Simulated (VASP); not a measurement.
Level of theory: HSE06 screened hybrid, VASP's PBE PAW potentials (set 64) (plane waves; VASP 6.6.1).

The input files of a VASP run:

### POSCAR
```
Sn24FO47
19.4412020
  0.4962097905   0.0000000000   0.0000000000
  0.0000000000   0.4962097905   0.0000000000
  0.0000000000   0.0000000000   0.5000000019
Sn O F
24 47 1
Cart
  0.1239651797   0.1240362991   0.0832359637
  0.0012589872   0.4948368309   0.4999553173
  0.1239082676   0.1238802966   0.2500100510
  0.4948256359   0.0013053681   0.1659895093
  0.1239474338   0.1240506101   0.4167565360
  0.4947889271   0.0012906723   0.3339414522
  0.1243084434   0.3718173143   0.0836240160
  0.0000508024   0.2480781461   0.4999750083
  0.1184928449   0.3776129626   0.2499726308
  0.4961275623   0.2478640986   0.1667423220
  0.1242837815   0.3717962102   0.4163310958
  0.4961243532   0.2478615184   0.3332154213
  0.3732358373   0.1228859268   0.0827417171
  0.2480526829   0.4960527223   0.4999792438
  0.3721660687   0.1239185189   0.2500027740
  0.2482537688   0.4961916961   0.1667305450
  0.3732005788   0.1229201413   0.4172340596
  0.2482261627   0.4961640376   0.3332249475
  0.3720554611   0.3721518768   0.0832378136
  0.2475213174   0.2485902311   0.4999843600
  0.3722149185   0.3721897653   0.2499814980
  0.2520586717   0.2440168070   0.1627886027
  0.3720410169   0.3721351823   0.4167292345
  0.2520303263   0.2440540448   0.3372252239
  0.0483215420   0.2004297557   0.0836028792
  0.1997902870   0.0477198485   0.0835497551
  0.1720632992   0.1721997621   0.4999995683
  0.0760915492   0.0758266407   0.4999959001
  0.0480054076   0.1999681902   0.2499742593
  0.1997987432   0.0478136559   0.2499775032
  0.1725121285   0.1734288084   0.1672515658
  0.0760976102   0.0764485116   0.1666116370
  0.0483339318   0.2004520850   0.4163685987
  0.1997759343   0.0477258330   0.4164147406
  0.1724851332   0.1734475822   0.3327359589
  0.0761371549   0.0764640621   0.3333613591
  0.0482977225   0.4478181417   0.0842915639
  0.2007738328   0.2953853418   0.0844824727
  0.1724256081   0.4192451849   0.4999892518
  0.0768305316   0.3236813933   0.4999584104
  0.0451726576   0.4508623101   0.2499582111
  0.1725377940   0.4188128358   0.1680324596
  0.0772429039   0.3236256794   0.1679819754
  0.0483222166   0.4478560189   0.4156342635
  0.2006782985   0.2953864592   0.4155260382
  0.1725225748   0.4187795878   0.3319570202
  0.0772145276   0.3236437524   0.3319625934
  0.2974619706   0.1986312391   0.0806208582
  0.4485848722   0.0475649166   0.0826172163
  0.4212252697   0.1713193421   0.4999933983
  0.3248000165   0.0748758214   0.4999880871
  0.2945665634   0.2015614785   0.2500176040
  0.4474994771   0.0486405458   0.2499535908
  0.4189670417   0.1726659873   0.1666451068
  0.3234560412   0.0771176209   0.1666302408
  0.2974974524   0.1987304667   0.4193536633
  0.4485928380   0.0475748375   0.4173180148
  0.4189583417   0.1726602066   0.3333258401
  0.3234527535   0.0771141612   0.3333434171
  0.2956168098   0.4477231003   0.0836046493
  0.4483622208   0.2963239917   0.0835616578
  0.4202534149   0.4200412202   0.4999811678
  0.3238946733   0.3240793709   0.4999829717
  0.2961577788   0.4481350589   0.2499649073
  0.4482804096   0.2963152724   0.2499802286
  0.4196130948   0.4200188968   0.1665935423
  0.3226367614   0.3235934286   0.1672613922
  0.2956711040   0.4477720714   0.4163626545
  0.4483102415   0.2962665907   0.4163992009
  0.4196454309   0.4199804091   0.3333706511
  0.3225133829   0.3237083735   0.3326743744
  0.1992349019   0.2964709068   0.2499588158
```

INCAR:
```
! general
SYSTEM    =  Sn24FO47
PREC      =  Normal
ENCUT     =  400
LREAL     =  Auto
LASPH     =  .True.   ! aspherical one-centre terms
ISYM      =  0
NELECT    =  384.0

! electronic loop
EDIFF     =  1E-5   ! SCF stop (eV)
NELM      =  50   ! most electronic steps
NELMIN    =  4
ALGO      =  Normal   ! blocked Davidson
LMAXMIX   =  4

! smearing
ISMEAR    =  0
SIGMA     =  0.05

! functional
GGA       =  PE   ! PBE
LHFCALC   =  .True.
AEXX      =  0.25
HFSCREEN  =  0.2   ! 1/Angstrom
PRECFOCK  =  Fast

! ions
ISIF      =  0

! output
LWAVE     =  .False.
LCHARG    =  .False.
```

KPOINTS:
```
Automatic mesh
0
Gamma
1 1 1
0 0 0
```

POTCAR, in this order: Sn O F (PBE.64 set). Program: vasp_gam. Read from the step before: WAVECAR.

The resulting files:

**OSZICAR**
```
       N       E                     dE             d eps       ncg     rms          rms(c)
DAV:   1    -0.572916913402E+03   -0.57292E+03   -0.15114E+01   472   0.976E+00    0.453E+00
DAV:   2    -0.573042122930E+03   -0.12521E+00   -0.69825E-01   496   0.160E+00    0.306E+00
DAV:   3    -0.572950777472E+03    0.91345E-01   -0.89155E-02   528   0.555E-01    0.178E+00
DAV:   4    -0.572929702681E+03    0.21075E-01   -0.26193E-02   512   0.284E-01    0.103E+00
DAV:   5    -0.572922024090E+03    0.76786E-02   -0.41706E-03   504   0.150E-01    0.569E-01
DAV:   6    -0.572919356980E+03    0.26671E-02   -0.18409E-03   504   0.108E-01    0.307E-01
DAV:   7    -0.572918508728E+03    0.84825E-03   -0.46919E-04   512   0.537E-02    0.170E-01
DAV:   8    -0.572918226362E+03    0.28237E-03   -0.13456E-04   528   0.273E-02    0.959E-02
DAV:   9    -0.572918138588E+03    0.87774E-04   -0.43631E-05   416   0.155E-02    0.551E-02
DAV:  10    -0.572918112831E+03    0.25757E-04   -0.14886E-05   296   0.103E-02    0.315E-02
DAV:  11    -0.572918106549E+03    0.62819E-05   -0.63712E-06   256   0.647E-03
   1 F= -.57291811E+03 E0= -.57291811E+03  d E =-.952952E-11
```

File OUTCAR:
```
------------------------ aborting loop because EDIFF is reached ----------------------------------------
  volume of cell :      904.63
      direct lattice vectors                 reciprocal lattice vectors
     9.646914771  0.000000000  0.000000000     0.103660084  0.000000000  0.000000000
     0.000000000  9.646914771  0.000000000     0.000000000  0.103660084  0.000000000
     0.000000000  0.000000000  9.720601037     0.000000000  0.000000000  0.102874297
 POSITION                                       TOTAL-FORCE (eV/Angst)
 -----------------------------------------------------------------------------------
      2.41003      2.41141      1.61821        -0.026343     -0.013210     -0.032018
      0.02448      9.62022      9.71973        -0.023965      0.022506      0.004153
      2.40893      2.40838      4.86050        -0.032917     -0.011588     -0.013778
      9.62001      0.02538      3.22704        -0.007975     -0.005606     -0.009494
      2.40969      2.41169      8.10225        -0.021651     -0.019818      0.034104
      9.61929      0.02509      6.49222         0.007517      0.004061      0.004171
      2.41671      7.22858      1.62575         0.007976     -0.010312     -0.035336
      0.00099      4.82294      9.72012         0.008022     -0.003649      0.007384
      2.30364      7.34125      4.85977        -0.105336      0.105908     -0.001677
      9.64532      4.81878      3.24167        -0.001853     -0.006118     -0.015152
      2.41623      7.22817      8.09398         0.007589      0.003899      0.042424
      9.64525      4.81873      6.47811         0.000964     -0.005581      0.010765
      7.25615      2.38905      1.60860        -0.004294      0.002175     -0.033667
      4.82244      9.64386      9.72020         0.003473     -0.008600      0.000808
      7.23536      2.40912      4.86035         0.041778     -0.041287     -0.009066
      4.82635      9.64656      3.24144         0.003078     -0.000398     -0.005705
      7.25547      2.38972      8.11153         0.005122     -0.008360      0.036547
      4.82581      9.64603      6.47829         0.008073      0.006277      0.003898
      7.23321      7.23508      1.61824         0.015567      0.021599     -0.035940
      4.81211      4.83289      9.72030         0.017892     -0.016851      0.013280
      7.23631      7.23582      4.85994         0.010345      0.033792     -0.007218
      4.90032      4.74398      3.16481         0.063717     -0.065459     -0.192210
      7.23292      7.23476      8.10172         0.013421      0.029062      0.037844
      4.89977      4.74470      6.55606         0.055899     -0.062009      0.175662
      0.93943      3.89660      1.62534        -0.083167      0.070626     -0.009457
      3.88416      0.92773      1.62431         0.082713     -0.068378     -0.003741
      3.34512      3.34777      9.72059        -0.079514     -0.076621     -0.003489
      1.47931      1.47416      9.72052         0.087734      0.067320     -0.001943
      0.93328      3.88762      4.85980        -0.095679      0.075949      0.003564
      3.88433      0.92955      4.85986         0.071526     -0.069208      0.003370
      3.35384      3.37166      3.25157        -0.008422     -0.056968      0.022683
      1.47943      1.48625      3.23913         0.083544      0.095171      0.018193
      0.93967      3.89703      8.09471        -0.085294      0.069281      0.005792
      3.88388      0.92785      8.09560         0.086110     -0.070747      0.003238
      3.35332      3.37203      6.46879         0.000276     -0.050375     -0.017348
      1.48020      1.48655      6.48095         0.067285      0.083664     -0.016151
      0.93897      8.70612      1.63873        -0.072603      0.071959     -0.041164
      3.90328      5.74265      1.64244         0.106475     -0.113999     -0.024823
      3.35216      8.15063      9.72039        -0.096316     -0.073572     -0.003609
      1.49368      6.29276      9.71979         0.075513      0.096898      0.006950
      0.87821      8.76531      4.85949         0.017755     -0.011820      0.005641
      3.35434      8.14222      3.26675        -0.149313     -0.070608      0.058343
      1.50169      6.29167      3.26577         0.072510      0.143968      0.063787
      0.93944      8.70686      8.08043        -0.074445      0.067766      0.041336
      3.90143      5.74267      8.07833         0.124769     -0.125186      0.018829
      3.35405      8.14158      6.45364        -0.143710     -0.065604     -0.064796
      1.50114      6.29202      6.45375         0.071574      0.140649     -0.063571
      5.78302      3.86163      1.56737        -0.113801      0.113996      0.091591
      8.72103      0.92472      1.60618         0.069860     -0.073898      0.029807
      8.18913      3.33065      9.72047        -0.084945     -0.075676     -0.003522
      6.31450      1.45568      9.72037         0.076929      0.086010     -0.002816
      5.72673      3.91860      4.86064        -0.126851      0.123798      0.000342
      8.69993      0.94563      4.85940         0.067985     -0.071419      0.007439
      8.14522      3.35683      3.23978        -0.066970     -0.101963      0.037472
      6.28837      1.49926      3.23949         0.102137      0.070079      0.037065
      5.78371      3.86356      8.15274        -0.114231      0.105365     -0.091130
      8.72118      0.92491      8.11316         0.064448     -0.069150     -0.030437
      8.14505      3.35672      6.48025        -0.063243     -0.099012     -0.033562
      6.28831      1.49919      6.48060         0.099333      0.068986     -0.033164
      5.74715      8.70428      1.62537        -0.064755      0.088743     -0.011445
      8.71670      5.76089      1.62454         0.071064     -0.084821     -0.006932
      8.17023      8.16611      9.72023        -0.064056     -0.089206     -0.002567
      6.29690      6.30049      9.72027         0.074688      0.075040     -0.001011
      5.75766      8.71228      4.85962        -0.075461      0.093083      0.004803
      8.71511      5.76073      4.85992         0.068962     -0.074902      0.002470
      8.15778      8.16567      3.23878        -0.086658     -0.075932      0.019309
      6.27245      6.29105      3.25176         0.053454      0.005209      0.023349
      5.74820      8.70523      8.09459        -0.071771      0.086298      0.008536
      8.71569      5.75978      8.09530         0.070622     -0.078683      0.002788
      8.15841      8.16492      6.48113        -0.091234     -0.077025     -0.018705
      6.27005      6.29328      6.46759         0.059192     -0.003704     -0.014402
      3.87337      5.76375      4.85950         0.039879     -0.021812      0.003310
 -----------------------------------------------------------------------------------
    total drift:                                0.025517      0.015938     -0.009301
  FREE ENERGIE OF THE ION-ELECTRON SYSTEM (eV)
  ---------------------------------------------------
  free  energy   TOTEN  =      -572.9181065492 eV

  energy  without entropy=     -572.9181065491  energy(sigma->0) =     -572.91810655

  exchange ACFDT corr.  =         0.00000000  see jH, gK, PRB 81, 115126
```
(Selected blocks of OUTCAR.)

The cell is charged, with a uniform compensating background. The supercell is sampled at Γ alone, which is coarse: total energies, pressure and levels can be off, energies of defects by several tenths of an eV.

The cell is a supercell of rutile SnO2 with one O replaced by F, charge +1. The cell's shape comes from a PBE relaxation. The run is not spin-polarised, so no state with unpaired spins was tried.
